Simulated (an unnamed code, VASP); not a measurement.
# ZrSnSeS3 in two plane-wave programs, part 2 of 2

Aim: how closely do two programs agree when they are given the same cell, functional and k mesh? The cell is taken from a series of runs on this material, whose earlier steps may have relaxed, scaled, displaced or heated it; both programs get it as it stands.

VASP 6.6.1 and the unnamed code.

So far: The starting structure; VASP: single point, HSE06.

### 3. The unnamed code: single point, HSE06

Level of this step: the unnamed code beside VASP: Kohn-Sham DFT, plane waves, HSE06 (unnamed code).

The unnamed code runs on its PAW soft_1 files.

The same cell, functional and mesh now go to the unnamed code, which takes its cutoff from its data sets.

Input file input.yaml:

```yaml
crystal:
  lattice:
    - [3.6978641883, 0.0, 0.0]
    - [-1.8489320942, 3.2024443268, 0.0]
    - [0.0, 0.0, 40.8]
  atoms:
    - { symbol: Sn, position: [0.0, 0.0, 0.4321953513] }
    - { symbol: S, position: [0.3333333333, 0.6666666667, 0.4683361246] }
    - { symbol: Se, position: [0.6666666667, 0.3333333333, 0.3921440132] }
    - { symbol: Zr, position: [0.0, 0.0, 0.5727309172] }
    - { symbol: S, position: [0.3333333333, 0.6666666667, 0.6078559868] }
    - { symbol: S, position: [0.6666666667, 0.3333333333, 0.5376179177] }
  periodic: [true, true, false]
kpoints:
  mp_grid: { grid: [6, 6, 1] }
  band_path:
    path: [[0.0, 0.0, 0.0], [0.5, 0.0, 0.0], [0.3333333333, 0.3333333333, 0.0]]
    npoints: 1
hamiltonian:
  xc: hse06
  pseudopotentials: { kind: paw, paw: { folder: soft_1 } }
scf:
  occupations: { method: fixed }
  n_extra_bands: 6
output:
  eigenvalues: true
  write_density: true
  write_potential: true
  elf: true
  volumetric_format: npy
```

Run with:

```sh
$ dft run input.yaml --threads 4 --pin off --max-ram 17510MiB --backend cpu --events-out ev --progress --plain --runs-dir out
```

Numbers of over 12 decimals in the logs are rounded to 6 here.

What it wrote:

```text
scf.n_extra_bands = 6 over 30 filled bands (N_el = 60.0): the run solves 36 bands
Engine: dft, aarch64-unknown-linux-gnu
Pseudopotentials: kind: paw
Pseudopotential: Sn, paw, valence charge 14, recommended cutoff 420 eV (normal), soft_1/Sn.paw
Pseudopotential: S, paw, valence charge 6, recommended cutoff 420 eV (normal), soft_1/S.paw
Pseudopotential: Se, paw, valence charge 16, recommended cutoff 420 eV (normal), soft_1/Se.paw
Pseudopotential: Zr, paw, valence charge 12, recommended cutoff 420 eV (normal), soft_1/Zr.paw
Functional definition: HSE06
  parameter a = 0.25
  parameter omega = 0.11/bohr
  exchange = pbe_x - a*pbe_x_sr(omega) + a*exact_x_sr(omega)
  correlation = pbe_c
davidson cushion auto → on  (no smearing: the cushion is to keep the highest requested band from converging to the state above it; pin scf.eigensolver.cushion to override)
Crystal: 6 atoms, lattice volume = 483.162 Å³
Basis set: ecut = 420 eV, 9497 PW (Γ)
Bands: 36, of which v1, the nominal top of the filled ones, is band 30 counted from 1 (29 counted from 0)
Symmetry: 6 space group operations
Space group: P3m1 (ITA 156), of the structure as read, at distance tolerance 7.8e-5 Å
k-points: 7 of 36 (time reversal used)
Non-local potential: Sn, projectors of the file, l = 0: 2, l = 1: 2, l = 2: 2, l = 3: 1
Non-local potential: S, projectors of the file, l = 0: 2, l = 1: 2, l = 2: 1
Non-local potential: Se, projectors of the file, l = 0: 2, l = 1: 2, l = 2: 3, l = 3: 1
Non-local potential: Zr, projectors of the file, l = 0: 3, l = 1: 2, l = 2: 2, l = 3: 1
PAW form: soft (Blöchl's): semilocal exchange-correlation on the pseudo side does not see the compensation charge
PAW frozen core: Sn, regenerated for the run's functional, and the local potential with it (the file was generated under x = pbe(κ = 0.804, μ = 0.219515), c = pbe(β = 0.066725))
PAW frozen core: S, regenerated for the run's functional, and the local potential with it (the file was generated under x = pbe(κ = 0.804, μ = 0.219515), c = pbe(β = 0.066725))
PAW frozen core: Se, regenerated for the run's functional, and the local potential with it (the file was generated under x = pbe(κ = 0.804, μ = 0.219515), c = pbe(β = 0.066725))
PAW frozen core: Zr, regenerated for the run's functional, and the local potential with it (the file was generated under x = pbe(κ = 0.804, μ = 0.219515), c = pbe(β = 0.066725))
PAW one-centre angular grid: Sn, 590 points (default); XC on 64 Gauss nodes
PAW one-centre angular grid: S, 110 points (default); XC on 64 Gauss nodes
PAW one-centre angular grid: Se, 590 points (default); XC on 64 Gauss nodes
PAW one-centre angular grid: Zr, 590 points (default); XC on 64 Gauss nodes
Initial wavefunctions: pseudopotential atomic-orbital guess
Functional: x = pbe(κ = 0.804, μ = 0.219515), c = pbe(β = 0.066725), warm-up for x = pbe(κ = 0.804, μ = 0.219515) + 0.25 (exact − pbe) at short range (hse, ω = 0.207870 Å⁻¹), c = pbe(β = 0.066725); HSE06 as pw.x's `hse` composes it (authors' and Libxc's form: `xc: wpbeh`)
iter 1 solved again at ethr=7.46e-3 eV; its pass at ethr=1.00e-1 eV (dr2=4.48e0 eV) is discarded
SCF iter   1: F=—  HF=-18390.221302 eV  |F-HF|=—  |Δ(HF+E_count)|=         —  Δρ=2.34e-2  dr2=4.35e0  ethr=7.46e-3  ⟨swp⟩=3.7  Hψ=1362  notcnv=0
preconditioner: auto → none  [insulator: Δε(μ)=0.609 eV  Ē_g=8.449 eV  n_scr=24 (ndim 8)  ℏωp=9.6 eV  f_vac=0.691]
SCF iter   2: F=—  HF=-18389.438511 eV  |F-HF|=—  |Δ(HF+E_count)|=   7.83e-1  Δρ=1.36e-2  dr2=2.78e0  ethr=7.26e-3  ⟨swp⟩=5.0  Hψ=709  notcnv=0  defer=5
SCF iter   3: F=—  HF=-18389.842630 eV  |F-HF|=—  |Δ(HF+E_count)|=   4.04e-1  Δρ=1.75e-2  dr2=6.06e1  ethr=4.63e-3  ⟨swp⟩=4.3  Hψ=654  notcnv=0  defer=1  recentre
SCF iter   4: F=—  HF=-18389.185846 eV  |F-HF|=—  |Δ(HF+E_count)|=   6.57e-1  Δρ=7.53e-3  dr2=1.39e0  ethr=4.63e-3  ⟨swp⟩=4.6  Hψ=609  notcnv=0  defer=4
SCF iter   5: F=—  HF=-18389.135068 eV  |F-HF|=—  |Δ(HF+E_count)|=   5.08e-2  Δρ=4.91e-3  dr2=8.34e-1  ethr=2.32e-3  ⟨swp⟩=2.4  Hψ=564  notcnv=0  defer=3
SCF iter   6: F=—  HF=-18389.103854 eV  |F-HF|=—  |Δ(HF+E_count)|=   3.12e-2  Δρ=2.99e-3  dr2=4.91e-1  ethr=1.39e-3  ⟨swp⟩=2.3  Hψ=563  notcnv=0
SCF iter   7: F=—  HF=-18389.061070 eV  |F-HF|=—  |Δ(HF+E_count)|=   4.28e-2  Δρ=1.57e-3  dr2=1.10e-1  ethr=8.18e-4  ⟨swp⟩=2.6  Hψ=565  notcnv=0
SCF iter   8: F=—  HF=-18389.041858 eV  |F-HF|=—  |Δ(HF+E_count)|=   1.92e-2  Δρ=6.50e-4  dr2=1.41e-2  ethr=1.83e-4  ⟨swp⟩=3.9  Hψ=614  notcnv=0  defer=3
SCF iter   9: F=—  HF=-18389.042381 eV  |F-HF|=—  |Δ(HF+E_count)|=   5.23e-4  Δρ=3.70e-4  dr2=1.20e-2  ethr=2.36e-5  ⟨swp⟩=3.7  Hψ=619  notcnv=0
[...]
SCF 1 stopped early in 12 iterations: F = -18389.040118 eV  dr2 = 1.37e-5
  greatest PAW one-centre occupation: 1.000 electrons in one spin orbital (limit 2), on the Se atom at site 2 (counted from 0), in its partial waves of l = 2
Initial density: handed on by an earlier stage of this run
Initial wavefunctions: those handed on with the density
Functional: x = pbe(κ = 0.804, μ = 0.219515) + 0.25 (exact − pbe) at short range (hse, ω = 0.207870 Å⁻¹), c = pbe(β = 0.066725); HSE06 as pw.x's `hse` composes it (authors' and Libxc's form: `xc: wpbeh`)
Exchange kernel: α = 0.2500, screened, ω = 0.2079 Å⁻¹, Wigner–Seitz truncation, v(0) = 1046.4827 eV·Å³, q-mesh 6×6×1, nearest image of the exchange supercell L = 22.19 Å, pair-density grid 18×18×180, without the augmentation charges, whose exchange is taken in its separable form by FFT convolution over the k-point mesh (sized by the pseudopotential files, 24×24×288 at the most), smooth part of the exact exchange by density-matrix convolution
Frozen-core exchange: fock
[...]
preconditioner: auto → none  [insulator: Δε(μ)=1.514 eV  Ē_g=9.582 eV  n_scr=24 (ndim 8)  ℏωp=9.6 eV  f_vac=0.696]
[...]
SCF iter   4: F=—  HF=-18398.888068 eV  |F-HF|=—  |Δ(HF+E_count)|=   2.13e-2  Δρ=6.45e-4  dr2=3.41e-3  ethr=2.28e-7  ⟨swp⟩=6.1  Hψ=1140  notcnv=0
SCF iter   5: F=—  HF=-18398.887171 eV  |F-HF|=—  |Δ(HF+E_count)|=   8.97e-4  Δρ=2.08e-4  dr2=3.46e-4  ethr=2.28e-7  ⟨swp⟩=5.0  Hψ=874  notcnv=0
SCF iter   6: F=—  HF=-18398.887789 eV  |F-HF|=—  |Δ(HF+E_count)|=   6.18e-4  Δρ=1.35e-4  dr2=4.03e-4  ethr=2.28e-7  ⟨swp⟩=4.3  Hψ=823  notcnv=0
SCF iter   7: F=—  HF=-18398.887734 eV  |F-HF|=—  |Δ(HF+E_count)|=   5.55e-5  Δρ=3.34e-5  dr2=4.52e-5  ethr=2.28e-7  ⟨swp⟩=4.1  Hψ=659  notcnv=0
SCF iter   8: F=-18398.887728 eV  HF=-18398.887729 eV  |F-HF|=1.05e-6  |Δ(HF+E_count)|=   4.28e-6  Δρ=1.61e-5  dr2=1.34e-5  ethr=5.63e-8  ⟨swp⟩=3.3  Hψ=597  notcnv=0
SCF 2 stopped early in 8 iterations: F = -18398.887728 eV  dr2 = 1.34e-5
hybrid outer 1: dexx = +2.517e-2 eV, tail = 1.08e-4 eV
Exchange kernel: α = 0.2500, screened, ω = 0.2079 Å⁻¹, Wigner–Seitz truncation, v(0) = 1046.4827 eV·Å³, q-mesh 6×6×1, nearest image of the exchange supercell L = 22.19 Å, pair-density grid 18×18×180, without the augmentation charges, whose exchange is taken in its separable form by FFT convolution over the k-point mesh (sized by the pseudopotential files, 24×24×288 at the most), smooth part of the exact exchange by density-matrix convolution
Frozen-core exchange: fock
SCF iter   1: F=—  HF=-18398.887396 eV  |F-HF|=—  |Δ(HF+E_count)|=         —  Δρ=2.74e-5  dr2=8.51e-6  ethr=9.00e-7  ⟨swp⟩=2.9  Hψ=566  notcnv=0
preconditioner: auto → none  [insulator: Δε(μ)=1.430 eV  Ē_g=9.431 eV  n_scr=24 (ndim 8)  ℏωp=9.6 eV  f_vac=0.697]
iter 2 solved again at ethr=9.36e-10 eV; its pass at ethr=1.22e-8 eV (dr2=5.62e-7 eV) is discarded
SCF iter   2: F=—  HF=-18398.887397 eV  |F-HF|=—  |Δ(HF+E_count)|=   5.64e-7  Δρ=1.36e-5  dr2=8.67e-7  ethr=9.36e-10  ⟨swp⟩=2.9  Hψ=1404  notcnv=0
SCF iter   3: F=—  HF=-18398.887399 eV  |F-HF|=—  |Δ(HF+E_count)|=   2.06e-6  Δρ=7.58e-6  dr2=5.23e-7  ethr=9.36e-10  ⟨swp⟩=5.1  Hψ=816  notcnv=0  defer=4
SCF iter   4: F=-18398.887399 eV  HF=-18398.887399 eV  |F-HF|=4.57e-8  |Δ(HF+E_count)|=   1.12e-7  Δρ=1.58e-6  dr2=4.76e-8  ethr=8.35e-10  ⟨swp⟩=3.6  Hψ=620  notcnv=0
SCF 3 converged in 4 iterations: F = -18398.887399 eV  dr2 = 4.76e-8
hybrid outer 2: dexx = +2.102e-6 eV, tail = 1.66e-7 eV, Δε = 4.34e-3 eV (about 2.59e-4 eV left of the loop's levels)
NSCF: frozen V_eff on 3 k-points
WARN: The output density's exchange-correlation potential varies sharply where the density is thin. Do not read a vacuum level from v_tot or v_xc, or from such a field of the output density. On a cell that repeats whose density bears no net charge and no dipole along the vacuum's axis use v_es (v_loc + v_h of the components); under efield.dipole_correction with no amplitude use v_es + v_field, which holds any externa [...]
hybrid SCF converged: 2 outer / 12 inner (+12 warm-up), last move |dexx| = 2.10e-6 eV, tail = 1.66e-7 eV
Stability not checked: this state was not tested for a lower state beside it, because the functional holds exact exchange (a hybrid, or Hartree-Fock), whose exchange loop this test does not read (fock_operator; see scf.lower_state_search)
Free energy (F): -18398.887398 eV
Frozen-core exchange: fock
Harris-Foulkes:  -18398.887398 eV  (|F-HF|=4.57e-8)
Internal energy: -18398.887398 eV  (E = F + TS)
E sigma→0 (E₀):  -18398.887398 eV
Fermi energy:    -6.515036 eV
--- Per-component energies (eV) ---
  E_band       = -1589.264912
  E_kinetic    = 907.881898
  E_local      = -183262.835807  (includes V_loc(G=0)·N_el)
  E_nonlocal   = -39.129851
  E_hartree    = 91080.504960
  E_xc         = -508.534203
  E_vxc        = -482.275460  (∫ρ·V_xc dr)
  E_exx        = -170.108291  (= α·E_x^exact, valence–valence)
  E_paw        = -11251.517392  (= ΣΔE_a)
  E_vpaw       = -533.655333  (= ΣTr[D̂ρ^β])
  E_aug_tail   = -0.000100  (compensation charges beyond the density's cutoff)
  E_ewald      = 84846.337631
  E_core_change = -1.486244  (= ΣΔE_core)
  E_smearing   = -0.000000  (= −TS)
  E_closure    = 0.000000  (closes the sum)
  Σ components = -18398.887398   (vs F -18398.887398, Δ=1.82e-11)
--- Band table (eV; the first three rows and the last of 7) ---
  k-point 0: bands = [... 26 lower, -7.0386, -7.0386, -6.5150, -6.5150, -4.4117, -4.4117, -3.8476, -3.2034, ... 2 higher]
  k-point 1: bands = [... 26 lower, -7.9268, -7.6081, -7.1113, -6.6443, -4.3959, -3.6478, -3.3344, -2.9098, ... 2 higher]
  k-point 2: bands = [... 26 lower, -8.1023, -7.8741, -7.5594, -6.9555, -4.7803, -4.3189, -2.8215, -2.4551, ... 2 higher]
  k-point 6: bands = [... 26 lower, -8.9293, -8.7323, -7.9160, -7.6086, -3.9072, -3.6286, -2.7956, -2.7652, ... 2 higher]
  the weakly bound empty levels are not read free of the cell's end (exact_exchange)
```

Elapsed: 3.4 min, on 4 threads of Arm Neoverse V1, shared host; peak memory 9.2 GiB.

Reading the cycles: dr2 is the Hartree energy of the density residual (eV), the measure of convergence; HF is the Harris–Foulkes estimate of the energy, which meets the free energy F at convergence.

### 4. Comparison

Known differences besides the potentials themselves: exact exchange at q = 0 is treated differently, which shows on coarse meshes; VASP keeps PBE cores, the unnamed code makes them for the functional; fixed occupations in the unnamed code, narrow Gaussian smearing in VASP; the unnamed code cuts the interaction across the vacuum, VASP repeats the sheet with a dipole correction (LDIPOL); the data sets hold 60 valence electrons in the unnamed code (on its PAW soft_1 files) and 50 in VASP; the cutoff is 420 eV in the unnamed code and 400 eV in VASP; VASP takes a coarser grid for exact exchange (PRECFOCK = Fast). Total energies have different zeros and are not compared.

The two programs side by side:

```tsv
quantity	unnamed code	VASP	difference
gap on the k mesh (eV)	1.431	1.450	-0.019
```

A gap on the mesh is an upper bound, since the band edges may lie between its points. Where the cell holds vacuum, a pressure given here is an average over it and none of the material.

### 5. Results

| Property | Result |
| --- | --- |
| difference in gap on the k mesh (single point, HSE06) | -0.019 eV |

In words: The difference in gap on the k mesh is -0.019 eV (single point, HSE06), within the 0.08 eV picked in this series as the mark of a large difference. The data sets hold unlike numbers of valence electrons (60 in the unnamed code and 50 in VASP), so part of the differences may come from the potentials. Such differences can come from data sets, numerical settings and the points named under the comparisons, not from the functional's error against experiment.

[Lines on the potential files, build, host, timing and source positions are cut from VASP's logs without a mark.]

[Logs are printed without paths, hosts, clocks, repeated set-up lines and the standing remarks that a program may print on its own settings, such as how far it seeks lower states.]

[Hosts, paths, dates, database ids (printed as entryN), source tags and the programs' standing remarks are cut or masked in the printed files.]

[VASP runs that did not converge can be left out without a line of their own.]
